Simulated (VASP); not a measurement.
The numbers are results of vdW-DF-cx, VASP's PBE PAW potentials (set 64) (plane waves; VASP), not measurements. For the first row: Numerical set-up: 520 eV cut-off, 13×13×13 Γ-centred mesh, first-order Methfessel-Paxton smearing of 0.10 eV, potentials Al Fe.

```json
[
 {"system": "FeAl (CsCl type)", "energy (eV/atom)": "-4.7166"},
 {"system": "Al (fcc)", "energy (eV/atom)": "-2.6303"},
 {"system": "Fe (bcc)", "energy (eV/atom)": "-6.1195"}
]
```

FeAl was run with no magnetic moments set, so a ferromagnetic state was not tried for it; bcc Fe was run as a ferromagnet. The references are the elements' solids at the same level; no temperature or zero-point terms are added.

What is the formation energy per atom of FeAl?

The references average (1×(-2.6303) + 1×(-6.1195))/2 = -4.3749 eV, so the formation energy is -4.7166 − (-4.3749) = -0.342 eV/atom.
